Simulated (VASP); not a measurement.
Calculation: LDA (Ceperley-Alder, Perdew-Zunger), VASP's LDA PAW potentials (set 64) (plane waves; VASP).

Input for VASP

File POSCAR:
```
K
1
   -1.8453749698     1.8453749698     1.8453749698
    1.8453749698    -1.8453749698     1.8453749698
    1.8453749698     1.8453749698    -1.8453749698
K
1
Direct
  0.0000000000   0.0000000000   0.0000000000
```

**INCAR**
```
LREAL  =  .FALSE.
LASPH  =  .TRUE.
ALGO  =  Normal   # blocked Davidson
ENCUT  =  500
NSW  =  40   # most ionic steps
SYSTEM  =  K
LWAVE  =  .FALSE.
PSTRESS  =  200   # kbar
ISMEAR  =  1   # Methfessel-Paxton
ISIF  =  3   # ions, shape and volume
IBRION  =  2
EDIFFG  =  -0.02   # ionic stop
NELM  =  100   # most electronic steps
SIGMA  =  0.1   # width (eV)
EDIFF  =  1E-6   # SCF stop (eV)
LCHARG  =  .FALSE.
PREC  =  Accurate
```

File KPOINTS:
```
Automatic mesh
0
Gamma
14 14 14
0 0 0
```

POTCAR, in this order: K_sv (LDA.64 set). Program: vasp_std.

### Question
What does the run give for the energy per atom (σ→0), volume per atom, band gap (on the k-mesh)?

### Answer

```
Property                                                    Result
------------------------  ----------------------------------------
energy per atom (σ→0)                                0.112 eV/atom
band gap (on the k-mesh)  none (metal, semimetal or under 0.01 eV)
volume per atom                                     25.35 Å^3/atom
```

### OSZICAR
```
...
       N       E                     dE             d eps       ncg     rms          rms(c)
DAV:   1     0.107188183622E+00   -0.31404E-01   -0.13300E-01  1920   0.481E+00    0.586E-01
DAV:   2     0.111524167969E+00    0.43360E-02   -0.11472E-02  1968   0.137E+00    0.178E-01
DAV:   3     0.112309081587E+00    0.78491E-03   -0.40496E-03  2448   0.611E-01    0.166E-01
DAV:   4     0.112203602652E+00   -0.10548E-03   -0.12891E-04  2688   0.108E-01    0.487E-02
DAV:   5     0.112161628172E+00   -0.41974E-04   -0.15475E-04  2320   0.792E-02    0.144E-02
DAV:   6     0.112162588808E+00    0.96064E-06   -0.22928E-06  1680   0.156E-02
   2 F= 0.32762190E+01 E0= 0.32764914E+01  d E =-.231128E-03
```

The crystal is elemental K in the bcc structure, which is its stable phase at ambient pressure but not at the pressure applied here. This run relaxes it under an external pressure of 20 GPa. F and E0 in the last line of OSZICAR include the pressure–volume term; the energy in the table doesn't. Symmetry was kept, so distortions that lower it aren't found.
